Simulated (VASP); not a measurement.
A 71-atom supercell of GaN (wurtzite) holds N vacancy in charge state -1. It is relaxed twice with PBE, with the total moment held at 0 and at 2 μB. The energies are then computed at these fixed geometries with HSE06 screened hybrid, VASP's PBE PAW potentials (set 64) (plane waves; VASP). Numerical set-up: PREC = Normal, LREAL = Auto, ISYM = 0, NELECT = 284.0, EDIFF = 1E-5, 400 eV cut-off, 1×1×1 Γ-centred mesh, Gaussian smearing of 0.050 eV, potentials Ga N.

The cell is charged, with a uniform compensating background. The supercell is sampled at Γ alone, which is coarse: total energies, pressure and levels can be off, energies of defects by several tenths of an eV.

Which spin state lies lower, and by how much?

The state with 0 μB lies lower, by 0.35 eV. In the state with 2 μB, one Ga atom next to the vacancy carries about 0.3 μB, and nearly every other atom a small moment of about 0.01 μB. This points to one electron in a spread-out state like the conduction-band edge, not to two unpaired electrons bound at the vacancy, so the gap between the states depends on the cell's size and the k-mesh.

The cell is a supercell with a defect, built from GaN (wurtzite). The cell's shape and the atoms' positions come from PBE.
